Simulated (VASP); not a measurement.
**Driving VASP from ASE on Titanium**

Do ASE scripts that read Titanium from different structure formats give one answer, and do several routes find one equilibrium volume? All runs use r2SCAN. Left out of this account: 1 further run (fields: a reference on another mesh). The start is a cell from a database of measured crystal structures.

Method: r2SCAN; plane waves and PAW (Ti_sv), in VASP 6.6.1.

## (1) The structure

Symmetry: P6_3/mmc, No. 194, hexagonal system. Conventional cell: a = 2.950 Å, b = 2.950 Å, c = 4.680 Å, α = 90.00°, β = 90.00°, γ = 120.00°. Ti has 12 Ti at 2.89 to 2.95 Å nearest.

## (2) A single point (r2SCAN, through ASE)

A single point through ASE, with the structure read from a POSCAR.

File run.py:

```python
import numpy as np
from ase.calculators.vasp import Vasp
from ase.io import read
from ase.dft.bandgap import bandgap

atoms = read('structure.vasp')

calc = Vasp(
    xc='r2scan',
    pp='PBE',
    prec='Accurate',
    encut=400,
    ediff=1e-06,
    nelm=100,
    ismear=-1,
    sigma=0.05,
    lreal=False,
    algo='Normal',
    lasph=True,
    nbands=18,
    lorbit=11,
    lwave=False,
    lcharg=False,
    kpar=2,
    isif=2,
    pp_version='64',
    setups={'Ti': '_sv'},
    kpts=(15, 15, 8),
    gamma=True,
    txt='vasp.out',
)
atoms.calc = calc

print("energy (eV):", round(atoms.get_potential_energy(), 6))
print("Fermi level (eV):", round(calc.get_fermi_level(), 4))
print("forces (eV/A):")
print(np.round(atoms.get_forces(), 4))
print("stress (GPa, Voigt, tension positive):", np.round(atoms.get_stress() * 160.21766, 3))
gap, p1, p2 = bandgap(calc, direct=False)
print("gap on the mesh (eV):", round(gap, 4))
```

File structure.vasp:

```
Ti
1.0
    2.9500000000      0.0000000000      0.0000000000
   -1.4750000000      2.5547749412      0.0000000000
    0.0000000000      0.0000000000      4.6800000000
Ti
2
Direct
    0.3333333333      0.6666666667      0.2500000000
    0.6666666667      0.3333333333      0.7500000000
```

Potentials, in the order of the species: Ti_sv (PBE family, release 64).

On the command line:

```sh
$ export ASE_VASP_COMMAND="mpirun -np 2 vasp_std"
$ python run.py
```

The log of the run:

```text
energy (eV): -25.881963
Fermi level (eV): 8.2434
forces (eV/A):
[[ 0. -0.  0.]
 [-0.  0.  0.]]
stress (GPa, Voigt, tension positive): [ 2.159  2.159  2.648  0.     0.    -0.   ]
gap on the mesh (eV): 0.0
```

The job ended after 54 s (2 MPI ranks of AMD EPYC 9R45, shared host; peak memory 0.28 GiB).

Lines that name or quote the potential files are left out of all logs, and their timing lines are given in words.

ASE turned this into the INCAR:

```
ENCUT = 400.000000
SIGMA = 0.050000
EDIFF = 1.00e-06
ALGO = Normal
METAGGA = R2SCAN
PREC = Accurate
ISIF = 2
ISMEAR = -1
KPAR = 2
LORBIT = 11
NBANDS = 18
NELM = 100
LASPH = .TRUE.
LCHARG = .FALSE.
LWAVE = .FALSE.
LREAL = .FALSE.
```

The KPOINTS that ASE wrote:

```
KPOINTS created by Atomic Simulation Environment
0
Gamma
15 15 8
0 0 0
```

vasp.out:

```text
[banner, memory and clock lines left out]
running    2 mpi-ranks, on    1 nodes
 distrk:  each k-point on    1 cores,    2 groups
 distr:  one band on    1 cores,    1 groups

 POSCAR found type information on POSCAR Ti
 POSCAR found :  1 types and       2 ions
|                                                                             |
|               ----> ADVICE to this user running VASP <----                  |
|                                                                             |
|     You enforced a specific xc type in the INCAR file but a different       |
|     [... a line on the potential file left out ...]
|     I HOPE YOU KNOW WHAT YOU ARE DOING!                                     |
|                                                                             |

 LDA part: xc-table for (None), standard interpolation
 POSCAR, INCAR and KPOINTS ok, starting setup
 FFT: planning ... GRIDC
 FFT: planning ... GRID_SOFT
 FFT: planning ... GRID
 WAVECAR not read
 entering main loop
       N       E                     dE             d eps       ncg     rms          rms(c)
DAV:   1     0.233047194304E+03    0.23305E+03   -0.11848E+04  4876   0.146E+03
DAV:   2    -0.277323444319E+01   -0.23582E+03   -0.23273E+03  4982   0.432E+02
DAV:   3    -0.332785713050E+02   -0.30505E+02   -0.30211E+02  9222   0.127E+02
DAV:   4    -0.345680674255E+02   -0.12895E+01   -0.12885E+01  5604   0.273E+01
DAV:   5    -0.346260386736E+02   -0.57971E-01   -0.57964E-01  7636   0.424E+00    0.142E+01
DAV:   6    -0.257964027315E+02    0.88296E+01   -0.16762E+01  5620   0.487E+01    0.258E+00
DAV:   7    -0.258552847557E+02   -0.58882E-01   -0.58886E-01  6012   0.614E+00    0.158E+00
DAV:   8    -0.258873574013E+02   -0.32073E-01   -0.86070E-02  7066   0.253E+00    0.328E-01
DAV:   9    -0.258889307263E+02   -0.15733E-02   -0.11568E-02  6592   0.889E-01    0.934E-02
DAV:  10    -0.258889292680E+02    0.14582E-05   -0.32544E-04  6274   0.167E-01    0.397E-02
DAV:  11    -0.258888605809E+02    0.68687E-04   -0.10264E-04  6196   0.122E-01    0.179E-02
DAV:  12    -0.258888749303E+02   -0.14349E-04   -0.20924E-05  5340   0.492E-02    0.989E-03
DAV:  13    -0.258888721154E+02    0.28149E-05   -0.42874E-06  5394   0.225E-02    0.847E-04
DAV:  14    -0.258888721395E+02   -0.24108E-07   -0.31526E-07  2814   0.480E-03
   1 F= -.25888872E+02 E0= -.25881963E+02  d E =-.138186E-01
```

From OUTCAR (step 2):

```text
ion  position               nearest neighbor table
   1  0.333  0.667  0.250-   2 2.89   2 2.89   2 2.89   2 2.89   2 2.89   2 2.89
   2  0.667  0.333  0.750-   1 2.89   1 2.89   1 2.89   1 2.89   1 2.89   1 2.89

  LATTYP: Found a hexagonal cell.
 ALAT       =     2.9500000000
 C/A-ratio  =     1.5864406780

 Subroutine GETGRP returns: Found 24 space group operations
 (whereof 12 operations were pure point group operations)

The static configuration has the point symmetry D_3d.
 The point group associated with its full space group is D_6h.

 Found    135 irreducible k-points:

   k-points           NKPTS =    135   k-points in BZ     NKDIM =    135   number of bands    NBANDS=     18

   dimension x,y,z NGX =    20 NGY =   20 NGZ =   32
   dimension x,y,z NGXF=    40 NGYF=   40 NGZF=   64

   ENCUT  =  400.0 eV  29.40 Ry    5.42 a.u.   4.81  4.81  7.63*2*pi/ulx,y,z

   NELECT =      24.0000    total number of electrons

 k-points in reciprocal lattice and weights: KPOINTS created by Atomic Simulation Env
   0.00000000  0.00000000  0.00000000       0.001
   0.06666667  0.00000000  0.00000000       0.003
   0.13333333  0.00000000  0.00000000       0.003
   0.20000000  0.00000000  0.00000000       0.003
   0.26666667  0.00000000  0.00000000       0.003
   0.33333333  0.00000000  0.00000000       0.003
   0.40000000  0.00000000  0.00000000       0.003
   0.46666667  0.00000000  0.00000000       0.003
   0.06666667  0.06666667  0.00000000       0.003
[...]
0.33333333  0.26666667  0.50000000       0.007
   0.33333333  0.33333333  0.50000000       0.001

 average (electrostatic) potential at core
       1 -77.1649       2 -77.1649

 E-fermi :   8.2434

 k-point     1 :       0.0000    0.0000    0.0000
  band No.  band energies     occupation
    ...
      6     -25.8696      2.00000
      7     -25.8337      2.00000
      8     -25.8337      2.00000
      9       1.6827      2.00000
     10       5.4215      2.00000
     11       8.7435      0.00009
     12       9.0997      0.00000
     13       9.0997      0.00000
     14       9.1844      0.00000
     15       9.6140      0.00000
    ...

 k-point     2 :       0.0667    0.0000    0.0000
  band No.  band energies     occupation
    ...
      6     -25.8737      2.00000
      7     -25.8546      2.00000
      8     -25.8363      2.00000
      9       1.8108      2.00000
     10       5.5216      2.00000
     11       8.5383      0.00548
     12       8.8442      0.00001
     13       9.1898      0.00000
     14       9.3813      0.00000
     15       9.5505      0.00000
    ...

 k-point     3 :       0.1333    0.0000    0.0000
  band No.  band energies     occupation
    ...
      7     -25.8858      2.00000
      8     -25.8440      2.00000
      9       2.1850      2.00000
     10       5.7958      2.00000
     11       8.0763      1.93164
     12       8.4724      0.02031
     13       9.3471      0.00000
     14       9.4526      0.00000
     15       9.6582      0.00000
     16       9.7716      0.00000
    ...

  Total       -0.4752165     -0.4752165     -0.5828821      0.0000000      0.0000000     -0.0000000
  in kB      -21.5864655    -21.5864655    -26.4771204      0.0000000      0.0000000     -0.0000000
  external PRESSURE =     -23.2166838 kB  Pullay stress =       0.0000000 kB

  energy-cutoff  :      400.00
  volume of cell :       35.27
      direct lattice vectors                 reciprocal lattice vectors
     2.950000000  0.000000000  0.000000000     0.338983051  0.195711956  0.000000000
    -1.475000000  2.554774941  0.000000000     0.000000000  0.391423911  0.000000000
     0.000000000  0.000000000  4.680000000     0.000000000  0.000000000  0.213675214

 POSITION                                       TOTAL-FORCE (eV/Angst)
 -----------------------------------------------------------------------------------
     -0.00000      1.70318      1.17000         0.000000     -0.000000      0.000000
      1.47500      0.85159      3.51000        -0.000000      0.000000      0.000000
 -----------------------------------------------------------------------------------
    total drift:                               -0.000000      0.000000     -0.000000

  FREE ENERGIE OF THE ION-ELECTRON SYSTEM (eV)
  ---------------------------------------------------
  free  energy   TOTEN  =       -25.8888721395 eV

  energy  without entropy=      -25.8750535141  energy(sigma->0) =      -25.88196283

 total charge
# of ion       s       p       d       tot
------------------------------------------
    1        2.242   6.135   1.819  10.196
    2        2.242   6.135   1.819  10.196
--------------------------------------------------
tot          4.484  12.269   3.639  20.391

[... 3 further parts left out ...]
```

The PAW data sets were made with PBE, which is usual practice but a small mismatch for other functionals. At this level the cell is under a tension of 2.3 GPa, so at these settings it is away from equilibrium.

Numbers from this step:

* SCF cycles: 14
* electrons: 24
* bands: 18
* irreducible k-points: 135
* symmetry operations: 24
* free energy (TOTEN): -25.89 eV
* energy at zero smearing: -25.88 eV
* Fermi energy: 8.243 eV
* pressure: -2.322 GPa
* metallic: yes

The pressure is -2.32 GPa and the largest force 0.000 eV/Å, so the cell is not at a minimum at these settings.

## (3) A single point (r2SCAN, through ASE), try 2

The single point through ASE, with the structure read from a CIF with its space group. The mesh changes to 10×10×6, so this is no clean test of the format.

run.py: that of step 2 with these lines changed.

```diff
@@ -5,3 +5,3 @@
 
-atoms = read('structure.vasp')
+atoms = read('Ti.cif')
 
@@ -27,3 +27,3 @@
     setups={'Ti': '_sv'},
-    kpts=(15, 15, 8),
+    kpts=(10, 10, 6),
     gamma=True,
```

File Ti.cif:

```cif
data_Ti
_cell_length_a 2.95000000
_cell_length_b 2.95000000
_cell_length_c 4.68000000
_cell_angle_alpha 90.00000000
_cell_angle_beta 90.00000000
_cell_angle_gamma 120.00000000
_space_group_name_H-M_alt 'P6_3/mmc'
_space_group_name_Hall '-P 6c 2c'
_space_group_IT_number 194
loop_
_space_group_symop_operation_xyz
'x,y,z'
'-x,-y,-z'
'x-y,x,z+1/2'
'-x+y,-x,-z+1/2'
'-y,x-y,z'
'y,-x+y,-z'
'-x,-y,z+1/2'
'x,y,-z+1/2'
'-x+y,-x,z'
'x-y,x,-z'
'y,-x+y,z+1/2'
'-y,x-y,-z+1/2'
'-y,-x,-z+1/2'
'y,x,z+1/2'
'-x,-x+y,-z'
'x,x-y,z'
'-x+y,y,-z+1/2'
'x-y,-y,z+1/2'
'y,x,-z'
'-y,-x,z'
'x,x-y,-z+1/2'
'-x,-x+y,z+1/2'
'x-y,-y,-z'
'-x+y,y,z'
loop_
_atom_site_label
_atom_site_type_symbol
_atom_site_symmetry_multiplicity
_atom_site_Wyckoff_symbol
_atom_site_fract_x
_atom_site_fract_y
_atom_site_fract_z
_atom_site_occupancy
Ti1 Ti 2 c 0.3333333333 0.6666666667 0.2500000000 1
```

The log of the run:

```text
energy (eV): -25.87952
Fermi level (eV): 8.2301
forces (eV/A):
[[-0.  0.  0.]
 [ 0. -0.  0.]]
stress (GPa, Voigt, tension positive): [2.07  2.07  2.676 0.    0.    0.   ]
gap on the mesh (eV): 0.0
```

Elapsed: 26 s, on 2 MPI ranks; peak memory 0.24 GiB.

The INCAR that ASE wrote:

```
ENCUT = 400.000000
SIGMA = 0.050000
EDIFF = 1.00e-06
ALGO = Normal
METAGGA = R2SCAN
PREC = Accurate
ISIF = 2
ISMEAR = -1
KPAR = 2
LORBIT = 11
NBANDS = 18
NELM = 100
LASPH = .TRUE.
LCHARG = .FALSE.
LWAVE = .FALSE.
LREAL = .FALSE.
```

The KPOINTS that ASE wrote:

```
KPOINTS created by Atomic Simulation Environment
0
Gamma
10 10 6
0 0 0
```

vasp.out:

```text
[banner, memory and clock lines left out]
running    2 mpi-ranks, on    1 nodes
 distrk:  each k-point on    1 cores,    2 groups
 distr:  one band on    1 cores,    1 groups

 POSCAR found type information on POSCAR Ti
 POSCAR found :  1 types and       2 ions
 [... a notice as in an earlier step ...]

 LDA part: xc-table for (None), standard interpolation
 POSCAR, INCAR and KPOINTS ok, starting setup
 FFT: planning ... GRIDC
 FFT: planning ... GRID_SOFT
 FFT: planning ... GRID
 WAVECAR not read
 entering main loop
       N       E                     dE             d eps       ncg     rms          rms(c)
DAV:   1     0.229920410017E+03    0.22992E+03   -0.11792E+04  2024   0.146E+03
DAV:   2    -0.295478464226E+01   -0.23288E+03   -0.22968E+03  2068   0.429E+02
DAV:   3    -0.332945915787E+02   -0.30340E+02   -0.30045E+02  3832   0.127E+02
DAV:   4    -0.345616173031E+02   -0.12670E+01   -0.12661E+01  2278   0.271E+01
DAV:   5    -0.346248939472E+02   -0.63277E-01   -0.63267E-01  3118   0.438E+00    0.142E+01
DAV:   6    -0.257941383230E+02    0.88308E+01   -0.16750E+01  2320   0.487E+01    0.259E+00
DAV:   7    -0.258537146192E+02   -0.59576E-01   -0.58893E-01  2494   0.613E+00    0.158E+00
DAV:   8    -0.258857885686E+02   -0.32074E-01   -0.85024E-02  2898   0.252E+00    0.325E-01
DAV:   9    -0.258873546489E+02   -0.15661E-02   -0.11138E-02  2770   0.882E-01    0.909E-02
DAV:  10    -0.258873738193E+02   -0.19170E-04   -0.32623E-04  2588   0.162E-01    0.401E-02
DAV:  11    -0.258873026615E+02    0.71158E-04   -0.10429E-04  2514   0.122E-01    0.172E-02
DAV:  12    -0.258873161041E+02   -0.13443E-04   -0.19937E-05  2238   0.479E-02    0.898E-03
DAV:  13    -0.258873143964E+02    0.17077E-05   -0.36487E-06  2238   0.208E-02    0.754E-04
DAV:  14    -0.258873146343E+02   -0.23794E-06   -0.29716E-07  1142   0.452E-03
   1 F= -.25887315E+02 E0= -.25879520E+02  d E =-.155888E-01
```

From OUTCAR (step 3):

```text
 Found     56 irreducible k-points:

   k-points           NKPTS =     56   k-points in BZ     NKDIM =     56   number of bands    NBANDS=     18

   NELECT =      24.0000    total number of electrons

 E-fermi :   8.2301

 k-point     1 :       0.0000    0.0000    0.0000
  band No.  band energies     occupation
    ...
      6     -25.8689      2.00000
      7     -25.8357      2.00000
      8     -25.8356      2.00000
      9       1.6823      2.00000
     10       5.4206      2.00000
     11       8.7443      0.00007
     12       9.0981      0.00000
     13       9.0981      0.00000
     14       9.1835      0.00000
     15       9.6123      0.00000
    ...

 k-point     2 :       0.1000    0.0000    0.0000
  band No.  band energies     occupation
    ...
      6     -25.8815      2.00000
      7     -25.8779      2.00000
      8     -25.8415      2.00000
      9       1.9682      2.00000
     10       5.6395      2.00000
     11       8.3245      0.26304
     12       8.6655      0.00033
     13       9.2988      0.00000
     14       9.4304      0.00000
     15       9.5393      0.00000
    ...

  Total       -0.4556534     -0.4556534     -0.5890453      0.0000000      0.0000000     -0.0000000
  in kB      -20.6978257    -20.6978257    -26.7570828      0.0000000      0.0000000     -0.0000000
  external PRESSURE =     -22.7175781 kB  Pullay stress =       0.0000000 kB

 POSITION                                       TOTAL-FORCE (eV/Angst)
 -----------------------------------------------------------------------------------
     -0.00000      1.70318      1.17000        -0.000000      0.000000      0.000000
      1.47500      0.85159      3.51000         0.000000     -0.000000      0.000000
 -----------------------------------------------------------------------------------
    total drift:                               -0.000000      0.000000     -0.000000

  FREE ENERGIE OF THE ION-ELECTRON SYSTEM (eV)
  ---------------------------------------------------
  free  energy   TOTEN  =       -25.8873146343 eV

  energy  without entropy=      -25.8717258738  energy(sigma->0) =      -25.87952025

 total charge
# of ion       s       p       d       tot
------------------------------------------
    1        2.242   6.135   1.819  10.195
    2        2.242   6.135   1.819  10.195
--------------------------------------------------
tot          4.484  12.270   3.638  20.391

[... 7 parts as in an earlier step ...]

[... 6 further parts left out ...]
```

The k-mesh is coarse for a metal.

Numbers from this step:

- irreducible k-points: 56
- Fermi energy: 8.230 eV
- pressure: -2.272 GPa

The energy lies +1.22 meV an atom from the first script, on another mesh.

(Continued in part 2 of 3.)

[Lines on the potential files, build, host, timing and source positions are cut from VASP's logs without a mark.]

[Logs are printed without paths, hosts, clocks, repeated set-up lines and the standing remarks that a program may print on its own settings, such as how far it seeks lower states.]

[Hosts, paths, dates, database ids (printed as entryN), source tags and the programs' standing remarks are cut or masked in the printed files.]

[A measured line is paired with the nearest computed mode of its activity, which favours agreement.]

[In band tables of VASP the shares of atoms and orbitals are scaled to a sum of 1 inside the atoms' spheres.]
